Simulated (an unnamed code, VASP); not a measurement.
# Ti2NF2 in two plane-wave programs, part 3 of 3

Wanted: the spread between two codes on one cell, functional and k mesh. The cell is taken from a series of runs on this material, whose earlier steps may have relaxed, scaled, displaced or heated it; both programs get it as it stands.

VASP 6.6.1 and the unnamed code.

So far: The starting structure; the unnamed code: zone-centre phonons, PBE; VASP: zone-centre phonons, PBE.

### 3. VASP: zone-centre phonons, PBE (continued)

Level of this step: PBE, no spin polarisation; plane waves and PAW (N, Ti_sv, F) (VASP).

Numbers of over 12 decimals in the logs are rounded to 6 here.

Parts of OUTCAR (step 3):

```text
ion  position               nearest neighbor table
   1  0.000  0.000  0.301-   2 2.06   2 2.06   2 2.06   3 2.06   3 2.06   3 2.06
   2  0.333  0.667  0.333-   1 2.06   1 2.06   1 2.06   4 2.16   4 2.16   4 2.16   3 2.77   3 2.77
                             3 2.77
   3  0.667  0.333  0.269-   1 2.06   1 2.06   1 2.06   5 2.16   5 2.16   5 2.16   2 2.77   2 2.77
                             2 2.77
   4  0.667  0.333  0.371-   2 2.16   2 2.16   2 2.16
   5  0.333  0.667  0.231-   3 2.16   3 2.16   3 2.16

  LATTYP: Found a hexagonal cell.
 ALAT       =     3.0602593550
 C/A-ratio  =    10.8487536998

 Subroutine GETGRP returns: Found 12 space group operations
 (whereof  6 operations were pure point group operations)

The static configuration has the point symmetry C_3v.
 The point group associated with its full space group is D_3d.

 Found     37 irreducible k-points:

   k-points           NKPTS =     37   k-points in BZ     NKDIM =     37   number of bands    NBANDS=     27

   dimension x,y,z NGX =    24 NGY =   24 NGZ =  270
   dimension x,y,z NGXF=    48 NGYF=   48 NGZF=  540

   ENCUT  =  600.0 eV  44.10 Ry    6.64 a.u.   6.11  6.11 66.31*2*pi/ulx,y,z

   NELECT =      43.0000    total number of electrons

 k-points in reciprocal lattice and weights: Automatic mesh
   0.00000000  0.00000000  0.00000000       0.003
   0.05555556 -0.00000000  0.00000000       0.019
   0.11111111 -0.00000000  0.00000000       0.019
   0.16666667  0.00000000  0.00000000       0.019
   0.22222222 -0.00000000  0.00000000       0.019
   0.27777778 -0.00000000  0.00000000       0.019
   0.33333333 -0.00000000  0.00000000       0.019
   0.38888889 -0.00000000  0.00000000       0.019
   0.44444444 -0.00000000  0.00000000       0.019
[...]
0.33333333  0.27777778  0.00000000       0.037
   0.33333333  0.33333333  0.00000000       0.006

 average (electrostatic) potential at core
       1 -72.1233       2 -83.8742       3 -83.8742       4 -83.7285       5 -83.7286

[...]
POSITION                                       TOTAL-FORCE (eV/Angst)
 -----------------------------------------------------------------------------------
      0.00000      0.00000     10.00000        -0.000000      0.000000      0.000000
     -0.00000      1.76684     11.06620         0.000000      0.000000      0.036291
      1.53013      0.88342      8.93380        -0.000000     -0.000000     -0.036291
      1.53013      0.88342     12.31424        -0.000000     -0.000000      0.022119
     -0.00000      1.76684      7.68576         0.000000      0.000000     -0.022119
 -----------------------------------------------------------------------------------
    total drift:                                0.000000      0.000000     -0.000021

 Eigenvectors and eigenvalues of the dynamical matrix
 ----------------------------------------------------

   1 f  =   19.808651 THz   124.461422 2PiTHz  660.745458 cm-1    81.921959 meV
             X         Y         Z           dx          dy          dz
      0.000000  0.000000 10.000000    -0.000036   -0.933838    0.000000
     -0.000000  1.766842 11.066204     0.000010    0.252928    0.000000
      1.530130  0.883421  8.933796     0.000010    0.252928   -0.000000
      1.530130  0.883421 12.314241    -0.000000   -0.000594    0.000000
     -0.000000  1.766842  7.685759    -0.000000   -0.000594   -0.000000

   2 f  =   19.808651 THz   124.461422 2PiTHz  660.745458 cm-1    81.921959 meV
             X         Y         Z           dx          dy          dz
      0.000000  0.000000 10.000000    -0.933838    0.000036   -0.000000
     -0.000000  1.766842 11.066204     0.252928   -0.000010   -0.000000
      1.530130  0.883421  8.933796     0.252928   -0.000010    0.000000
      1.530130  0.883421 12.314241    -0.000594    0.000000   -0.000000
     -0.000000  1.766842  7.685759    -0.000594    0.000000    0.000000

   3 f  =   17.365134 THz   109.108357 2PiTHz  579.238534 cm-1    71.816393 meV
             X         Y         Z           dx          dy          dz
      0.000000  0.000000 10.000000    -0.000000    0.000000    0.886331
     -0.000000  1.766842 11.066204     0.000000   -0.000000   -0.308686
      1.530130  0.883421  8.933796    -0.000000   -0.000000   -0.308686
      1.530130  0.883421 12.314241     0.000000    0.000000    0.109188
     -0.000000  1.766842  7.685759     0.000000   -0.000000    0.109188

   4 f  =   15.020278 THz    94.375192 2PiTHz  501.022553 cm-1    62.118852 meV
             X         Y         Z           dx          dy          dz
      0.000000  0.000000 10.000000    -0.000000   -0.000000    0.000000
     -0.000000  1.766842 11.066204     0.000000   -0.000000   -0.500738
      1.530130  0.883421  8.933796     0.000000   -0.000000    0.500738
      1.530130  0.883421 12.314241    -0.000000    0.000000    0.499261
     -0.000000  1.766842  7.685759    -0.000000    0.000000   -0.499261

   5 f  =   14.070942 THz    88.410333 2PiTHz  469.356088 cm-1    58.192712 meV
             X         Y         Z           dx          dy          dz
      0.000000  0.000000 10.000000    -0.000000   -0.000000   -0.345526
     -0.000000  1.766842 11.066204     0.000000   -0.000000   -0.283913
      1.530130  0.883421  8.933796    -0.000000    0.000000   -0.283913
      1.530130  0.883421 12.314241    -0.000000    0.000000    0.599749
     -0.000000  1.766842  7.685759     0.000000   -0.000000    0.599749

   6 f  =    8.628111 THz    54.212018 2PiTHz  287.802792 cm-1    35.682982 meV
             X         Y         Z           dx          dy          dz
      0.000000  0.000000 10.000000    -0.000000    0.000000   -0.000000
     -0.000000  1.766842 11.066204     0.000138   -0.555284    0.000000
      1.530130  0.883421  8.933796    -0.000138    0.555284   -0.000000
      1.530130  0.883421 12.314241    -0.000109    0.437789    0.000000
     -0.000000  1.766842  7.685759     0.000109   -0.437789   -0.000000

   7 f  =    8.628111 THz    54.212018 2PiTHz  287.802792 cm-1    35.682982 meV
             X         Y         Z           dx          dy          dz
      0.000000  0.000000 10.000000    -0.000000   -0.000000    0.000000
     -0.000000  1.766842 11.066204     0.555284    0.000138    0.000000
      1.530130  0.883421  8.933796    -0.555284   -0.000138   -0.000000
      1.530130  0.883421 12.314241    -0.437789   -0.000109    0.000000
     -0.000000  1.766842  7.685759     0.437789    0.000109   -0.000000

   8 f  =    8.094059 THz    50.856471 2PiTHz  269.988739 cm-1    33.474322 meV
             X         Y         Z           dx          dy          dz
      0.000000  0.000000 10.000000     0.000049    0.181972   -0.000000
     -0.000000  1.766842 11.066204     0.000089    0.334498    0.000000
      1.530130  0.883421  8.933796     0.000089    0.334498   -0.000000
      1.530130  0.883421 12.314241    -0.000163   -0.609552    0.000000
     -0.000000  1.766842  7.685759    -0.000163   -0.609552   -0.000000

   9 f  =    8.094059 THz    50.856471 2PiTHz  269.988739 cm-1    33.474322 meV
             X         Y         Z           dx          dy          dz
      0.000000  0.000000 10.000000    -0.181972    0.000049   -0.000000
     -0.000000  1.766842 11.066204    -0.334498    0.000089    0.000000
      1.530130  0.883421  8.933796    -0.334498    0.000089   -0.000000
      1.530130  0.883421 12.314241     0.609552   -0.000163    0.000000
     -0.000000  1.766842  7.685759     0.609552   -0.000163   -0.000000

  10 f  =    7.888189 THz    49.562952 2PiTHz  263.121655 cm-1    32.622913 meV
             X         Y         Z           dx          dy          dz
      0.000000  0.000000 10.000000    -0.000000    0.000000   -0.000000
     -0.000000  1.766842 11.066204    -0.000000    0.000000   -0.499261
      1.530130  0.883421  8.933796    -0.000000    0.000000    0.499261
      1.530130  0.883421 12.314241     0.000000   -0.000000   -0.500738
     -0.000000  1.766842  7.685759     0.000000   -0.000000    0.500738

  11 f  =    5.758037 THz    36.178814 2PiTHz  192.067442 cm-1    23.813317 meV
             X         Y         Z           dx          dy          dz
      0.000000  0.000000 10.000000     0.000000   -0.000000   -0.000000
     -0.000000  1.766842 11.066204    -0.000029    0.437789   -0.000000
      1.530130  0.883421  8.933796     0.000029   -0.437789   -0.000000
      1.530130  0.883421 12.314241    -0.000036    0.555284   -0.000000
     -0.000000  1.766842  7.685759     0.000036   -0.555284    0.000000

  12 f  =    5.758037 THz    36.178814 2PiTHz  192.067442 cm-1    23.813317 meV
             X         Y         Z           dx          dy          dz
      0.000000  0.000000 10.000000     0.000000    0.000000   -0.000000
     -0.000000  1.766842 11.066204    -0.437789   -0.000029   -0.000000
      1.530130  0.883421  8.933796     0.437789    0.000029    0.000000
      1.530130  0.883421 12.314241    -0.555284   -0.000036   -0.000000
     -0.000000  1.766842  7.685759     0.555284    0.000036    0.000000

  13 f/i=    0.002803 THz     0.017612 2PiTHz    0.093502 cm-1     0.011593 meV
             X         Y         Z           dx          dy          dz
      0.000000  0.000000 10.000000     0.241995    0.190447    0.000000
     -0.000000  1.766842 11.066204     0.447399    0.352098    0.000000
      1.530130  0.883421  8.933796     0.447399    0.352098    0.000000
      1.530130  0.883421 12.314241     0.281637    0.221645    0.000000
     -0.000000  1.766842  7.685759     0.281637    0.221645    0.000000

  14 f/i=    0.002803 THz     0.017612 2PiTHz    0.093502 cm-1     0.011593 meV
             X         Y         Z           dx          dy          dz
      0.000000  0.000000 10.000000     0.190447   -0.241995    0.000000
     -0.000000  1.766842 11.066204     0.352098   -0.447399    0.000000
      1.530130  0.883421  8.933796     0.352098   -0.447399    0.000000
      1.530130  0.883421 12.314241     0.221645   -0.281637    0.000000
     -0.000000  1.766842  7.685759     0.221645   -0.281637    0.000000

  15 f/i=    0.008890 THz     0.055859 2PiTHz    0.296546 cm-1     0.036767 meV
             X         Y         Z           dx          dy          dz
      0.000000  0.000000 10.000000     0.000000    0.000000   -0.308268
     -0.000000  1.766842 11.066204     0.000000    0.000000   -0.569304
      1.530130  0.883421  8.933796     0.000000    0.000000   -0.569304
      1.530130  0.883421 12.314241     0.000000    0.000000   -0.358300
     -0.000000  1.766842  7.685759     0.000000    0.000000   -0.358300

 ELASTIC MODULI CONTR FROM IONIC RELAXATION (kBar)
 Direction    XX          YY          ZZ          XY          YZ          ZX
 --------------------------------------------------------------------------------
 XX        -162.6564   -113.9061   -258.2270      0.0000     75.1304     -0.0000
 YY        -113.9061   -162.6564   -258.2270      0.0000    -75.1304     -0.0000
 ZZ        -258.2270   -258.2270   -500.5631      0.0000     -0.0000     -0.0000
 XY           0.0000      0.0000      0.0000    -24.3751      0.0000     77.8740
 YZ          75.1304    -75.1304     -0.0000      0.0000   -250.4131     -0.0000
 ZX          -0.0000     -0.0000     -0.0000     77.8740     -0.0000   -273.9450
 --------------------------------------------------------------------------------
```

This run has no spin polarisation, so a moment on Ti, if there is one, isn't seen. Its electron count is odd, so without a moment it is a metal by construction.

### 4. Differences

Known differences besides the potentials themselves: the unnamed code cuts the interaction across the vacuum, VASP repeats the sheet without a dipole correction; the cutoff is 420 eV in the unnamed code and 600 eV in VASP. Total energies have different zeros and are not compared.

Both answers:

| quantity | unnamed code | VASP | difference |
| --- | --- | --- | --- |
| optical mode 1 to 2 (cm⁻¹) | 192.3 | 192.1 | +0.15 % |
| optical mode 3 (cm⁻¹) | 262.2 | 263.1 | -0.36 % |
| optical mode 4 to 5 (cm⁻¹) | 266.5 | 270.0 | -1.29 % |
| optical mode 6 to 7 (cm⁻¹) | 284.4 | 287.8 | -1.19 % |
| optical mode 8 (cm⁻¹) | 451.9 | 469.4 | -3.73 % |
| optical mode 9 (cm⁻¹) | 499.3 | 501.0 | -0.34 % |
| optical mode 10 (cm⁻¹) | 576.7 | 579.2 | -0.44 % |
| optical mode 11 to 12 (cm⁻¹) | 658.5 | 660.7 | -0.34 % |

Modes are paired by rising frequency, not by their patterns, so a pair may set unlike modes beside each other; they are those without the splitting of longitudinal modes. Where the cell holds vacuum, a pressure given here is an average over it and none of the material.

### 5. Outcome

- r.m.s. difference of the optical zone-centre modes, each program's sorted by frequency (zone-centre phonons, PBE): 5.6 cm⁻¹
- difference in optical mode 8 (zone-centre phonons, PBE): -3.7 %

**Reading.** The r.m.s. difference of the optical zone-centre modes, each program's sorted by frequency is 5.6 cm⁻¹ (zone-centre phonons, PBE). Among the rows given in per cent, the largest difference of the zone-centre phonons, PBE pair is in optical mode 8, -3.7 %. How closely two codes agree says nothing of how well the functional describes the real material.

What the underlying runs cost (DFPT phonons, PBE, Ti2NF2, 5 atoms, k-mesh 18×18×1), on shared hosts:

| program | cutoff | hardware | wall time |
| --- | --- | --- | --- |
| VASP | 600 eV | 2 MPI ranks of AMD EPYC 9R45 (Zen 5) | not given |
| unnamed code | 420 eV | 4 threads of Arm Neoverse V1 | 4.6 min |

[Lines on the potential files, build, host, timing and source positions are cut from VASP's logs without a mark.]

[Logs are printed without paths, hosts, clocks, repeated set-up lines and the standing remarks that a program may print on its own settings, such as how far it seeks lower states.]

[Hosts, paths, dates, database ids (printed as entryN), source tags and the programs' standing remarks are cut or masked in the printed files.]

[VASP runs that did not converge can be left out without a line of their own.]
